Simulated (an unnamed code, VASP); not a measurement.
# CuF: VASP beside the unnamed code

Wanted: the spread between two codes on one cell, functional and k mesh. The cell is generated by rule, not measured, and may not be a known phase. The cell is taken from a series of runs on this material, whose earlier steps may have relaxed, scaled, displaced or heated it; both programs get it as it stands.

Method: plane waves, with VASP 6.6.1 beside it; PBEsol, in the unnamed code.

The structure was built from a prototype and need not be the compound's stable phase.

### Step 1. The structure

Symmetry: P321, No. 150, trigonal system. The conventional cell has a = 4.715 Å, b = 4.715 Å, c = 6.470 Å, α = 90.00°, β = 90.00°, γ = 120.00°. Nearest to Cu lie 6 F at 2.18 to 2.34 Å. Nearest to F lie 6 Cu at 2.24 to 2.27 Å. F has 6 Cu at 2.18 to 2.34 Å nearest. Nearest to F lie 6 Cu at 2.26 Å. Farther neighbours and most contacts between anions are not listed.

### Step 2. The unnamed code: single point, PBEsol, pair 1

The unnamed code runs on its default PAW (the set named soft_2) files.

A single point takes one fixed geometry, so differences don't come from the geometry; what else differs is listed under the comparison.

input.yaml reads:

```yaml
crystal:
  lattice:
    - [4.0836402963, -2.3576853681, 0.0]
    - [4.0836355711, 2.3576935525, 0.0]
    - [0.0, 0.0, 6.4699573338]
  atoms:
    - { symbol: Cu, position: [0.3258944152, 0.3370527963, -4.99e-08] }
    - { symbol: Cu, position: [0.6703861129, 0.6592276392, 0.0] }
    - { symbol: Cu, position: [0.003719202, 0.0037196994, 4.99e-08] }
    - { symbol: Cu, position: [0.3407722514, 0.3296138704, 0.4999999501] }
    - { symbol: Cu, position: [0.6629472204, 0.6741056941, 0.5] }
    - { symbol: Cu, position: [-0.003719202, -0.0037196994, 0.5000000499] }
    - { symbol: F, position: [0.6666666667, 0.3333333333, 0.2499999331] }
    - { symbol: F, position: [0.0, 0.6666666667, 0.2500000324] }
    - { symbol: F, position: [0.3333333333, 0.0, 0.2500000345] }
    - { symbol: F, position: [1.0, 0.3333333333, 0.7283615265] }
    - { symbol: F, position: [0.3333333333, 0.6666666667, 0.749999706] }
    - { symbol: F, position: [0.6666666667, 0.0, 0.7716379825] }
kpoints:
  mp_grid: { grid: [9, 9, 6] }
hamiltonian:
  xc: pbesol
scf:
  occupations: { method: methfessel_paxton, width: 0.2 }
output:
  forces: true
  stress: true
  eigenvalues: true
  write_density: true
  write_potential: true
  elf: true
  volumetric_format: npy
```

Started as:

```console
$ dft run input.yaml --threads 4 --pin off --max-ram 7168MiB --backend cpu --events-out ev --progress --plain --runs-dir out
```

Numbers of over 12 decimals in the logs are rounded to 6 here.

The log of the run:

```text
Warning: the atoms were moved onto the symmetric positions of the space group found under crystal.symmetry.tolerance 1.0e-5 (fractional; no operation is sought that the atoms, as they stand in a round, miss by more than twice it, and no atom is moved by as much as it), and the run uses the moved positions. Before a round's move an operation carried an atom to 2.96e-6 Å from where it should land, the largest such dist [...]
Engine: dft, aarch64-unknown-linux-gnu
Pseudopotentials: kind: paw
Pseudopotential: Cu, paw, valence charge 19, recommended cutoff 420 eV (normal), Cu.paw
Pseudopotential: F, paw, valence charge 7, recommended cutoff 420 eV (normal), F.paw
Functional definition: PBEsol
  exchange = pbesol_x
  correlation = pbesol_c
Crystal: 12 atoms, lattice volume = 124.585 Å³
Basis set: ecut = 420 eV, 2427 PW (Γ), exchange–correlation on 64×64×90 points (8 copies of the dense FFT grid, shifted against one another)
Bands: 94, of which v1, the nominal top of the filled ones, is band 78 counted from 1 (77 counted from 0)
Symmetry: 6 space group operations
Space group: P321 (ITA 150), of the structure as read, at distance tolerance 5.0e-5 Å
k-points: 62 of 486 (time reversal used)
Non-local potential: Cu, projectors of the file, l = 0: 3, l = 1: 2, l = 2: 3, l = 3: 1
Non-local potential: F, projectors of the file, l = 0: 2, l = 1: 2, l = 2: 1
PAW form: soft (Blöchl's): semilocal exchange-correlation on the pseudo side does not see the compensation charge
PAW frozen core: Cu, regenerated for the run's functional, and the local potential with it (the file was generated under x = pbe(κ = 0.804, μ = 0.219515), c = pbe(β = 0.066725))
PAW frozen core: F, regenerated for the run's functional, and the local potential with it (the file was generated under x = pbe(κ = 0.804, μ = 0.219515), c = pbe(β = 0.066725))
PAW one-centre angular grid: Cu, 590 points (default); XC on 64 Gauss nodes
PAW one-centre angular grid: F, 110 points (default); XC on 64 Gauss nodes
Initial density: superposition of atomic densities (neutral atoms: chi_scale 0, normalization atom), corrected by the library's trained network
Initial wavefunctions: pseudopotential atomic-orbital guess
Functional: x = pbesol(κ = 0.804, μ = 0.123457), c = pbesol(β = 0.046)
SCF iter   1: F=—  HF=-44327.630945 eV  |F-HF|=—  |Δ(HF+E_count)|=         —  Δρ=2.27e-2  dr2=4.07e-1  ethr=1.77e-3  ⟨swp⟩=4.5  Hψ=17942  notcnv=0  defer=8
preconditioner: auto → LDOS  [metal: Δε(μ)=0.024 eV  Ē_g=12.352 eV  σ=0.200 eV  W_gap=0.10  n_scr=40 (ndim 8)  ℏωp=34.6 eV  f_vac=0.011  D(μ)=6.58/eV (n_scr^D=60)  β→1.0]
SCF iter   2: F=—  HF=-44327.969430 eV  |F-HF|=—  |Δ(HF+E_count)|=   3.38e-1  S|Δr|=    0.00e0  Δρ=4.86e-2  dr2=1.55e0  ethr=2.61e-4  ⟨swp⟩=2.0  Hψ=12029  notcnv=0  defer=557  recentre
preconditioner: auto → Kerker (q_TF=auto, 2.832 Å⁻¹)  [metal: Δε(μ)=0.063 eV  Ē_g=12.692 eV  σ=0.200 eV  W_gap=0.26  n_scr=40 (ndim 8)  ℏωp=34.6 eV  f_vac=0.008  D(μ)=5.43/eV (n_scr^D=40)  β→0.5]
SCF iter   3: F=—  HF=-44327.516070 eV  |F-HF|=—  |Δ(HF+E_count)|=   4.53e-1  S|Δr|=    0.00e0  Δρ=5.18e-3  dr2=1.82e-2  ethr=2.61e-4  ⟨swp⟩=2.0  Hψ=10542  notcnv=0  defer=557
SCF iter   4: F=—  HF=-44327.510197 eV  |F-HF|=—  |Δ(HF+E_count)|=   5.87e-3  S|Δr|=    0.00e0  Δρ=1.61e-3  dr2=2.50e-3  ethr=1.17e-5  ⟨swp⟩=2.0  Hψ=9317  notcnv=0  defer=356
SCF iter   5: F=—  HF=-44327.509649 eV  |F-HF|=—  |Δ(HF+E_count)|=   5.47e-4  S|Δr|=    0.00e0  Δρ=5.68e-4  dr2=2.76e-4  ethr=1.60e-6  ⟨swp⟩=2.0  Hψ=8184  notcnv=0  defer=356
SCF iter   6: F=—  HF=-44327.509607 eV  |F-HF|=—  |Δ(HF+E_count)|=   4.21e-5  S|Δr|=    0.00e0  Δρ=1.51e-4  dr2=2.43e-5  ethr=1.77e-7  ⟨swp⟩=2.8  Hψ=8511  notcnv=0  defer=356
SCF iter   7: F=—  HF=-44327.509584 eV  |F-HF|=—  |Δ(HF+E_count)|=   2.27e-5  S|Δr|=    0.00e0  Δρ=8.11e-5  dr2=1.05e-5  ethr=1.56e-8  ⟨swp⟩=1.0  Hψ=5271  notcnv=0  defer=356
SCF iter   8: F=—  HF=-44327.509583 eV  |F-HF|=—  |Δ(HF+E_count)|=   1.72e-6  S|Δr|=    0.00e0  Δρ=1.68e-5  dr2=6.32e-7  ethr=6.70e-9  ⟨swp⟩=2.3  Hψ=8505  notcnv=0  defer=356
SCF iter   9: F=—  HF=-44327.509583 eV  |F-HF|=—  |Δ(HF+E_count)|=   2.22e-8  S|Δr|=    0.00e0  Δρ=6.54e-6  dr2=1.59e-7  ethr=6.41e-11  ⟨swp⟩=12.0  Hψ=41621  notcnv=0
SCF iter  10: F=-44327.509583 eV  HF=-44327.509583 eV  |F-HF|=4.62e-8  |Δ(HF+E_count)|=   1.45e-8  S|Δr|=    0.00e0  Δρ=2.63e-6  dr2=5.03e-8  ethr=6.41e-11  ⟨swp⟩=7.0  Hψ=34199  notcnv=0
SCF 1 converged in 10 iterations: F = -44327.509583 eV  dr2 = 5.03e-8
  greatest PAW one-centre occupation: 1.000 electrons in one spin orbital (limit 2), on the Cu atom at site 5 (counted from 0), in its partial waves of l = 0
SCF converged after 10 iterations
Stability not checked: this state was not tested for a lower state beside it, because cold or Methfessel-Paxton smearing, or corrected tetrahedra, fill the levels in a way that the test cannot read (fill_not_monotonic; see scf.lower_state_search)
Free energy (F): -44327.509583 eV
Harris-Foulkes:  -44327.509583 eV  (|F-HF|=4.62e-8)
Internal energy: -44327.542771 eV  (E = F + TS)
E sigma→0 (E₀):  -44327.517880 eV
Entropy (-TS):   0.033188 eV (2.766 meV/atom)
Fermi energy:    11.197265 eV
--- Per-component energies (eV) ---
  E_band       = -2589.755327
  E_kinetic    = 3033.042227
  E_local      = -29747.617809  (includes V_loc(G=0)·N_el)
  E_nonlocal   = 2904.334543
  E_hartree    = 12878.630595
  E_xc         = -987.036264
  E_vxc        = -1276.130124  (∫ρ·V_xc dr)
  E_paw        = -11011.002302  (= ΣΔE_a)
  E_vpaw       = -3260.660445  (= ΣTr[D̂ρ^β])
  E_aug_tail   = 0.013873  (compensation charges beyond the density's cutoff)
  E_ewald      = -21399.399504
  E_core_change = 1.491869  (= ΣΔE_core)
  E_smearing   = 0.033188  (= −TS)
  E_closure    = 0.000000  (closes the sum)
  Σ components = -44327.509583   (vs F -44327.509583, Δ=0.00e0)
--- Forces (eV/Å), atoms counted from 1 ---
  atom   1  Cu    -0.04213064     0.11739720     0.04138647
  atom   2  Cu    -0.08060364    -0.09518481     0.04138647
  atom   3  Cu     0.12273428    -0.02221240     0.04138647
  atom   4  Cu     0.08060383    -0.09518464    -0.04138647
  atom   5  Cu     0.04213040     0.11739729    -0.04138647
  atom   6  Cu    -0.12273424    -0.02221264    -0.04138647
  atom   7  F     -0.00000001     0.01102977     0.00000000
  atom   8  F      0.00955207    -0.00551487     0.00000000
  atom   9  F     -0.00955205    -0.00551489     0.00000000
  atom  10  F     -0.00000000    -0.00000000    -0.14180269
  atom  11  F     -0.00000000     0.00000000    -0.00000000
  atom  12  F      0.00000000     0.00000000     0.14180269
  max |Σ_I F_I| component: 2.78e-17 eV/Å
--- Stress (GPa, compression-positive) ---
        0.262011       0.000000       0.000000
        0.000000       0.262011      -0.000000
        0.000000      -0.000000       0.351207
  P = ⅓ Tr σ = 0.2917 GPa (2.917 kbar)
--- Band table (eV; the first three rows and the last of 62) ---
  k-point 0: bands = [... 74 lower, 10.7853, 10.9093, 10.9094, 10.9215, 10.9215, 14.3431, 16.5708, 18.1587, ... 12 higher]
  k-point 1: bands = [... 74 lower, 10.7688, 10.9969, 10.9978, 11.0037, 11.0038, 13.7768, 17.1489, 18.0402, ... 12 higher]
  k-point 2: bands = [... 74 lower, 10.9697, 11.1185, 11.1222, 11.1223, 11.1386, 12.7630, 17.7016, 17.8135, ... 12 higher]
  k-point 61: bands = [... 74 lower, 10.7457, 10.7500, 10.7853, 10.7853, 13.6066, 13.6066, 13.8536, 13.8707, ... 12 higher]
```

Elapsed: 28 s, on 4 threads of Arm Neoverse V2, shared host; peak memory 0.83 GiB.

The run ends at a pressure of 0.29 GPa, with forces up to 0.14 eV/Å.

### Step 3. VASP: single point, PBEsol, pair 1

The same cell, functional, mesh and smearing now go to VASP, with its own data sets.

Lines of VASP's logs that name or quote its potential files are left out.

INCAR reads:

```
SYSTEM = CuF
PREC = Accurate
ENCUT = 600
EDIFF = 1E-06
NELM = 120
ISMEAR = 1
SIGMA = 0.2
LREAL = .FALSE.
ALGO = Normal
GGA = PS
NBANDS = 66
LASPH = .TRUE.
LORBIT = 11
LWAVE = .FALSE.
LCHARG = .FALSE.
ISIF = 2
GGA_COMPAT = .FALSE.
KPAR = 2
```

POSCAR reads:

```
CuF
1.0
    4.0836402963     -2.3576853681      0.0000000000
    4.0836355711      2.3576935525      0.0000000000
    0.0000000000      0.0000000000      6.4699573338
Cu F
6 6
Direct
    0.3258943765      0.3370526907      0.9999999501
    0.6703861333      0.6592276005      0.9999999501
    0.0037194667      0.0037193573      0.9999999501
    0.3407722745      0.3296137417      0.4999999501
    0.6629471843      0.6741054985      0.4999999501
    0.9962805177      0.9962804083      0.4999999501
    0.6666666588      0.3333332162      0.2499999501
    0.9999999922      0.6666665495      0.2499999501
    0.3333333255      0.9999998828      0.2499999501
    0.9999999922      0.3333332162      0.7283617221
    0.3333333255      0.6666665495      0.7499999501
    0.6666666588      0.9999998828      0.7716381781
```

KPOINTS reads:

```
Automatic mesh
0
Gamma
9 9 6
0 0 0
```

The projector-augmented-wave data sets are Cu and F (PBE family, release 64).

Started as:

```console
$ mpirun -np 2 vasp_std
```

The log of the run:

```text
[banner, memory and clock lines left out]
running    2 mpi-ranks, on    1 nodes
 distrk:  each k-point on    1 cores,    2 groups
 distr:  one band on    1 cores,    1 groups

 POSCAR found type information on POSCAR CuF
 POSCAR found :  2 types and      12 ions
|                                                                             |
|               ----> ADVICE to this user running VASP <----                  |
|                                                                             |
|     You enforced a specific xc type in the INCAR file but a different       |
|     [... a line on the potential file left out ...]
|     I HOPE YOU KNOW WHAT YOU ARE DOING!                                     |
|                                                                             |

 LDA part: xc-table for (Slater+PW92), standard interpolation
 POSCAR, INCAR and KPOINTS ok, starting setup
 FFT: planning ... GRIDC
 FFT: planning ... GRID_SOFT
 FFT: planning ... GRID
 WAVECAR not read
 entering main loop
       N       E                     dE             d eps       ncg     rms          rms(c)
DAV:   1     0.163523625735E+04    0.16352E+04   -0.52366E+04  8434   0.294E+03
DAV:   2     0.344113666191E+03   -0.12911E+04   -0.12160E+04  8184   0.707E+02
DAV:   3    -0.849705969272E+01   -0.35261E+03   -0.33274E+03  9268   0.339E+02
DAV:   4    -0.514908893191E+02   -0.42994E+02   -0.41448E+02 12614   0.129E+02
DAV:   5    -0.525015043499E+02   -0.10106E+01   -0.10031E+01 12492   0.257E+01    0.166E+01
DAV:   6    -0.500555468780E+02    0.24460E+01   -0.53113E+01 12120   0.908E+01    0.135E+01
DAV:   7    -0.469089428519E+02    0.31466E+01   -0.13105E+01 11424   0.647E+01    0.402E+00
DAV:   8    -0.469436774455E+02   -0.34735E-01   -0.20850E+00 12872   0.855E+00    0.140E+00
DAV:   9    -0.468982994968E+02    0.45378E-01   -0.87723E-02 11238   0.347E+00    0.548E-01
DAV:  10    -0.468945353204E+02    0.37642E-02   -0.42027E-02 13160   0.232E+00    0.187E-01
DAV:  11    -0.468945088877E+02    0.26433E-04   -0.66184E-03 11326   0.102E+00    0.348E-02
DAV:  12    -0.468945984806E+02   -0.89593E-04   -0.84068E-04 12576   0.217E-01    0.322E-02
DAV:  13    -0.468945864342E+02    0.12046E-04   -0.42365E-05 11054   0.597E-02    0.172E-02
DAV:  14    -0.468945823381E+02    0.40961E-05   -0.16886E-05 10696   0.396E-02    0.135E-03
DAV:  15    -0.468945824607E+02   -0.12257E-06   -0.22380E-06  6278   0.124E-02
   1 F= -.46894582E+02 E0= -.46905594E+02  d E =0.330361E-01
```

From OUTCAR (step 3):

```text
ion  position               nearest neighbor table
   1  0.326  0.337  1.000-  12 2.18   8 2.24  11 2.26   9 2.26   7 2.27  10 2.34   2 2.68   3 2.68
                             2 2.72   3 2.72   3 2.77   2 2.77
   2  0.670  0.659  1.000-  12 2.18   7 2.24  11 2.26   8 2.26   9 2.27  10 2.34   1 2.68   3 2.68
                             3 2.72   1 2.72   3 2.77   1 2.77
   3  0.004  0.004  1.000-  12 2.18   9 2.24  11 2.26   7 2.26   8 2.27  10 2.34   1 2.68   2 2.68
                             2 2.72   1 2.72   1 2.77   2 2.77
   4  0.341  0.330  0.500-  10 2.18   7 2.24  11 2.26   9 2.26   8 2.27  12 2.34   6 2.68   5 2.68
                             5 2.72   6 2.72   5 2.77   6 2.77
   5  0.663  0.674  0.500-  10 2.18   9 2.24  11 2.26   8 2.26   7 2.27  12 2.34   6 2.68   4 2.68
                             6 2.72   4 2.72   4 2.77   6 2.77
   6  0.996  0.996  0.500-  10 2.18   8 2.24  11 2.26   7 2.26   9 2.27  12 2.34   4 2.68   5 2.68
                             5 2.72   4 2.72   4 2.77   5 2.77
   7  0.667  0.333  0.250-   4 2.24   2 2.24   3 2.26   6 2.26   1 2.27   5 2.27
   8  1.000  0.667  0.250-   1 2.24   6 2.24   5 2.26   2 2.26   4 2.27   3 2.27
   9  0.333  1.000  0.250-   3 2.24   5 2.24   4 2.26   1 2.26   6 2.27   2 2.27
  10  1.000  0.333  0.728-   4 2.18   5 2.18   6 2.18   1 2.34   2 2.34   3 2.34
  11  0.333  0.667  0.750-   2 2.26   5 2.26   6 2.26   3 2.26   1 2.26   4 2.26
  12  0.667  1.000  0.772-   2 2.18   1 2.18   3 2.18   5 2.34   4 2.34   6 2.34

  LATTYP: Found a hexagonal cell.
 ALAT       =     4.7153789206
 C/A-ratio  =     1.3720970133

 Subroutine GETGRP returns: Found  6 space group operations
 (whereof  1 operations were pure point group operations)

The static configuration has the point symmetry C_1 .
 The point group associated with its full space group is D_3 .

 Found     62 irreducible k-points:

   k-points           NKPTS =     62   k-points in BZ     NKDIM =     62   number of bands    NBANDS=     66

   dimension x,y,z NGX =    40 NGY =   40 NGZ =   54
   dimension x,y,z NGXF=    80 NGYF=   80 NGZF=  108

   ENCUT  =  600.0 eV  44.10 Ry    6.64 a.u.   9.42  9.42 12.92*2*pi/ulx,y,z

   NELECT =     108.0000    total number of electrons

 k-points in reciprocal lattice and weights: Automatic mesh
   0.00000000  0.00000000  0.00000000       0.002
   0.11111111 -0.00000000  0.00000000       0.012
   0.22222222 -0.00000000  0.00000000       0.012
   0.33333333  0.00000000  0.00000000       0.012
   0.44444444 -0.00000000  0.00000000       0.012
   0.22222222  0.11111111  0.00000000       0.012
   0.33333333  0.11111111  0.00000000       0.025
   0.44444444  0.11111111  0.00000000       0.025
  -0.44444444  0.11111111  0.00000000       0.012
[...]
-0.44444444  0.22222222  0.50000000       0.025
  -0.33333333  0.33333333  0.50000000       0.004

 average (electrostatic) potential at core
       1 -64.6988       2 -64.6988       3 -64.6988       4 -64.6988       5 -64.6988
       6 -64.6988       7 -75.2440       8 -75.2440       9 -75.2440      10 -75.2985
      11 -75.2495      12 -75.2985

 E-fermi :   4.7898

 k-point     1 :       0.0000    0.0000    0.0000
  band No.  band energies     occupation
    ...
     51       4.3778      2.01313
     52       4.5006      2.05997
     53       4.5009      2.06008
     54       4.5136      2.06490
     55       4.5136      2.06490
     56       7.9438     -0.00000
     57      10.1590      0.00000
     58      11.7601      0.00000
     59      11.7601      0.00000
     60      11.7882      0.00000
    ...

 k-point     2 :       0.1111   -0.0000    0.0000
  band No.  band energies     occupation
    ...
     51       4.3830      2.01431
     52       4.4341      2.03055
     53       4.4508      2.03754
     54       4.5718      2.06423
     55       4.5950      2.04439
     56       7.9309     -0.00000
     57      10.3786      0.00000
     58      10.4327      0.00000
     59      10.5993      0.00000
     60      11.0294      0.00000
    ...

 k-point     3 :       0.2222   -0.0000    0.0000
  band No.  band energies     occupation
    ...
     51       4.3963      2.01774
     52       4.4200      2.02526
     53       4.5643      2.06759
     54       4.6680      1.84775
     55       4.6947      1.71220
     56       7.8960     -0.00000
     57       8.9648      0.00000
     58       9.5036      0.00000
     59      10.0122      0.00000
     60      10.8991      0.00000
    ...

  Total        0.0920175      0.0920175      0.1394442      0.0000000      0.0000000     -0.0000000
  in kB        1.1833573      1.1833573      1.7932701      0.0000000      0.0000000     -0.0000000
  external PRESSURE =       1.3866616 kB  Pullay stress =       0.0000000 kB

  energy-cutoff  :      600.00
  volume of cell :      124.58
      direct lattice vectors                 reciprocal lattice vectors
     4.083640296 -2.357685368  0.000000000     0.122440059 -0.212071912  0.000000000
     4.083635571  2.357693552  0.000000000     0.122439634  0.212072157  0.000000000
     0.000000000  0.000000000  6.469957334     0.000000000  0.000000000  0.154560525

 POSITION                                       TOTAL-FORCE (eV/Angst)
 -----------------------------------------------------------------------------------
      2.70724      0.02631      6.46996        -0.043823      0.122682      0.043053
      5.42966     -0.02630      6.46996        -0.084334     -0.099293      0.043053
      0.03038     -0.00000      6.46996         0.128157     -0.023389      0.043053
      2.73761     -0.02631      3.23498         0.084334     -0.099293     -0.043053
      5.46004      0.02631      3.23498         0.043823      0.122682     -0.043053
      8.13690      0.00001      3.23498        -0.128157     -0.023389     -0.043053
      4.08364     -0.78589      1.61749        -0.000000      0.010935     -0.000000
      6.80606     -0.78589      1.61749         0.009470     -0.005467     -0.000000
      5.44485      1.57180      1.61749        -0.009470     -0.005467     -0.000000
      5.44485     -1.57179      4.71247        -0.000000      0.000000     -0.114475
      4.08364      0.78590      4.85247        -0.000000      0.000000      0.000000
      6.80606      0.78590      4.99247        -0.000000      0.000000      0.114475
 -----------------------------------------------------------------------------------
    total drift:                                0.000016      0.000269      0.000810

  FREE ENERGIE OF THE ION-ELECTRON SYSTEM (eV)
  ---------------------------------------------------
  free  energy   TOTEN  =       -46.8945824607 eV

  energy  without entropy=      -46.9276185412  energy(sigma->0) =      -46.90559449

 total charge
# of ion       s       p       d       tot
------------------------------------------
    1        0.253   0.198   9.344   9.795
    2        0.253   0.198   9.344   9.795
    3        0.253   0.198   9.344   9.795
    4        0.253   0.198   9.344   9.795
    5        0.253   0.198   9.344   9.795
    6        0.253   0.198   9.344   9.795
    7        1.745   4.269   0.000   6.014
    8        1.745   4.269   0.000   6.014
    9        1.745   4.269   0.000   6.014
   10        1.744   4.272   0.000   6.016
   11        1.745   4.269   0.000   6.014
   12        1.744   4.272   0.000   6.016
--------------------------------------------------
tot         11.986  26.807  56.065  94.859

[... 3 further parts left out ...]
```

This run has no spin polarisation, so a moment on Cu, if there is one, isn't seen. Oxides and halides of Cu are often magnetic insulators, and a metal at this level, without U or exact exchange, may be an artefact.

(Part 1 of 2 ends here.)

[Lines on the potential files, build, host, timing and source positions are cut from VASP's logs without a mark.]

[Logs are printed without paths, hosts, clocks, repeated set-up lines and the standing remarks that a program may print on its own settings, such as how far it seeks lower states.]

[Hosts, paths, dates, database ids (printed as entryN), source tags and the programs' standing remarks are cut or masked in the printed files.]

[VASP runs that did not converge can be left out without a line of their own.]
